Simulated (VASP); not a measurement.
Calculation: AM05 GGA, VASP's PBE PAW potentials (set 64) (plane waves; VASP 6.6.1).

VASP input:

**INCAR**
```
ALGO = Normal
EDIFF = 1E-6
EDIFFG = -0.02
ENCUT = 520
GGA = AM
IBRION = 2
ISIF = 3
ISMEAR = 1
LASPH = .TRUE.
LCHARG = .FALSE.
LMAXMIX = 6
LREAL = .FALSE.
LWAVE = .FALSE.
NELM = 100
NSW = 60
PREC = Accurate
SIGMA = 0.1
SYSTEM = Cu3Au
```

File POSCAR:
```
Cu3Au
1
    3.7064173165     0.0000000000    -0.0000000000
    0.0000000000     3.7064173165     0.0000000000
    0.0000000000    -0.0000000000     3.7064173165
Cu Au
3 1
Direct
  0.0000000000   0.5000000000   0.5000000000
  0.5000000000   0.0000000000   0.5000000000
  0.5000000000   0.5000000000   0.0000000000
  0.0000000000   0.0000000000   0.0000000000
```

### KPOINTS
```
Automatic mesh
0
Gamma
8 8 8
0 0 0
```

POTCAR, in this order: Cu Au (PBE.64 set). Program: vasp_std.

The run wrote:

**OSZICAR**
```
       N       E                     dE             d eps       ncg     rms          rms(c)
DAV:   1     0.361620617174E+03    0.36162E+03   -0.20682E+04  1884   0.275E+03
DAV:   2     0.157394622276E+02   -0.34588E+03   -0.33633E+03  1826   0.455E+02
DAV:   3    -0.180243180993E+02   -0.33764E+02   -0.32363E+02  2254   0.182E+02
DAV:   4    -0.190463103176E+02   -0.10220E+01   -0.10161E+01  2538   0.363E+01
DAV:   5    -0.190574447527E+02   -0.11134E-01   -0.11130E-01  2704   0.324E+00    0.172E+01
DAV:   6    -0.172938442533E+02    0.17636E+01   -0.30635E+01  2104   0.127E+02    0.782E+00
DAV:   7    -0.160188858076E+02    0.12750E+01   -0.79593E+00  2288   0.935E+01    0.536E+00
DAV:   8    -0.160091358351E+02    0.97500E-02   -0.53724E-01  2570   0.894E+00    0.351E+00
DAV:   9    -0.160107475984E+02   -0.16118E-02   -0.35861E-01  2798   0.145E+01    0.214E+00
DAV:  10    -0.159765487984E+02    0.34199E-01   -0.16758E-01  2966   0.111E+01    0.177E-01
DAV:  11    -0.159775606343E+02   -0.10118E-02   -0.14393E-02  2614   0.138E+00    0.231E-01
DAV:  12    -0.159773923406E+02    0.16829E-03   -0.34530E-04  2746   0.243E-01    0.891E-02
DAV:  13    -0.159773539774E+02    0.38363E-04   -0.20394E-04  2760   0.168E-01    0.120E-02
DAV:  14    -0.159773549310E+02   -0.95359E-06   -0.16671E-05  2006   0.506E-02    0.956E-03
DAV:  15    -0.159773549679E+02   -0.36885E-07   -0.20165E-07  1008   0.110E-02
   1 F= -.15977355E+02 E0= -.15976447E+02  d E =-.159774E+02
       N       E                     dE             d eps       ncg     rms          rms(c)
DAV:   1    -0.161172005007E+02   -0.13985E+00   -0.23000E+00  2032   0.288E+01    0.294E+00
DAV:   2    -0.160223116506E+02    0.94889E-01   -0.11118E+00  1952   0.256E+01    0.126E+00
DAV:   3    -0.159817727248E+02    0.40539E-01   -0.25452E-01  2060   0.143E+01    0.670E-01
DAV:   4    -0.159787305741E+02    0.30422E-02   -0.10431E-02  2750   0.199E+00    0.457E-01
DAV:   5    -0.159774254293E+02    0.13051E-02   -0.56875E-03  2878   0.182E+00    0.189E-01
DAV:   6    -0.159771208720E+02    0.30456E-03   -0.11189E-03  2798   0.636E-01    0.666E-02
DAV:   7    -0.159771047963E+02    0.16076E-04   -0.30226E-04  2820   0.252E-01    0.164E-02
DAV:   8    -0.159771043005E+02    0.49587E-06   -0.28202E-05  2226   0.634E-02    0.342E-03
DAV:   9    -0.159771042007E+02    0.99712E-07   -0.73359E-07  1000   0.156E-02
   2 F= -.15977104E+02 E0= -.15976346E+02  d E =0.250767E-03
       N       E                     dE             d eps       ncg     rms          rms(c)
DAV:   1    -0.160197714484E+02   -0.42667E-01   -0.65446E-01  2016   0.151E+01    0.164E+00
DAV:   2    -0.159940339136E+02    0.25738E-01   -0.35561E-01  1986   0.143E+01    0.755E-01
DAV:   3    -0.159794723111E+02    0.14562E-01   -0.84283E-02  2030   0.859E+00    0.334E-01
DAV:   4    -0.159788544736E+02    0.61784E-03   -0.36558E-03  2738   0.949E-01    0.252E-01
DAV:   5    -0.159784764164E+02    0.37806E-03   -0.17356E-03  2862   0.997E-01    0.934E-02
DAV:   6    -0.159783807930E+02    0.95623E-04   -0.29926E-04  2790   0.326E-01    0.433E-02
DAV:   7    -0.159783708892E+02    0.99038E-05   -0.98585E-05  2802   0.150E-01    0.740E-03
DAV:   8    -0.159783706579E+02    0.23126E-06   -0.89704E-06  1860   0.330E-02
   3 F= -.15978371E+02 E0= -.15977534E+02  d E =-.101569E-02
```

File OUTCAR:
```
------------------------ aborting loop because EDIFF is reached ----------------------------------------
  FORCE on cell =-STRESS in cart. coord.  units (eV):
  Direction    XX          YY          ZZ          XY          YZ          ZX
  --------------------------------------------------------------------------------------
  Total       -0.0051012     -0.0051012     -0.0051012      0.0000000      0.0000000     -0.0000000
  in kB       -0.1595447     -0.1595447     -0.1595447      0.0000000      0.0000000     -0.0000000
  external PRESSURE =      -0.1595447 kB  Pullay stress =       0.0000000 kB
  volume of cell :       51.23
      direct lattice vectors                 reciprocal lattice vectors
     3.713928677  0.000000000  0.000000000     0.269256652  0.000000000  0.000000000
    -0.000000000  3.713928677  0.000000000    -0.000000000  0.269256652  0.000000000
    -0.000000000 -0.000000000  3.713928677    -0.000000000 -0.000000000  0.269256652
  FREE ENERGIE OF THE ION-ELECTRON SYSTEM (eV)
  ---------------------------------------------------
  free  energy   TOTEN  =       -15.9783706579 eV

  energy  without entropy=      -15.9758614430  energy(sigma->0) =      -15.97753425

 reached required accuracy - stopping structural energy minimisation
```
(Selected blocks of OUTCAR.)

### CONTCAR
```
Cu3Au
   1.00000000000000
     3.7139286765238646    0.0000000000000000    0.0000000000000000
    -0.0000000000000000    3.7139286765238646    0.0000000000000000
    -0.0000000000000000   -0.0000000000000000    3.7139286765238646
  Cu              Au
     3     1
Direct
     0.0000000000000000    0.5000000000000000    0.5000000000000000
     0.5000000000000000    0.0000000000000000    0.5000000000000000
     0.5000000000000000    0.5000000000000000    0.0000000000000000
     0.0000000000000000    0.0000000000000000    0.0000000000000000
```

File OUTCAR:
```
 val. band max:        8.5205976260   @ k =   0.3750   0.3750   0.1250

 cond. band min:       8.5573895217   @ k =   0.2500   0.2500   0.0000


 Fermi energy:         8.5513292376

 k-point     1 :       0.0000    0.0000    0.0000
  band No.  band energies     occupation
      1      -1.4411      2.00000
      2       1.8719      2.00000
      3       1.8719      2.00000
      4       2.7383      2.00000
      5       2.7383      2.00000
      6       2.7383      2.00000
      7       3.7525      2.00000
      8       5.2696      2.00000
      9       5.2696      2.00000
     10       5.2696      2.00000
     11       6.1754      2.00000
     12       6.1754      2.00000
     13       6.7830      2.00000
     14       6.8296      2.00000
     15       6.8296      2.00000
     16       6.9257      2.00000
     17       6.9257      2.00000
     18       6.9257      2.00000
     19       7.0904      2.00000
     20       7.0904      2.00000
     21       7.0904      2.00000
     22       9.6641     -0.00000
     23       9.6641     -0.00000
     24       9.6641     -0.00000
     25      14.6120      0.00000
     26      16.2537      0.00000

 k-point     2 :       0.1250    0.0000    0.0000
  band No.  band energies     occupation
      1      -1.2492      2.00000
      2       1.9446      2.00000
      3       1.9652      2.00000
      4       2.7786      2.00000
      5       2.7864      2.00000
      6       2.7864      2.00000
      7       3.7995      2.00000
      8       5.2165      2.00000
      9       5.3077      2.00000
     10       5.3077      2.00000
     11       6.1091      2.00000
     12       6.1988      2.00000
     13       6.6206      2.00000
     14       6.6206      2.00000
     15       6.7223      2.00000
     16       6.7450      2.00000
     17       6.7891      2.00000
     18       6.9049      2.00000
     19       6.9049      2.00000
     20       6.9258      2.00000
     21       7.0900      2.00000
     22       8.6692     -0.07023
...
```

Unless said otherwise, spin-orbit coupling is left out, though it shifts the bands of the heavy elements here.

The compound is Cu3Au in the L1_2 structure. This run relaxes it. Symmetry was kept, so distortions that lower it aren't found. The start is the result of an earlier pass.
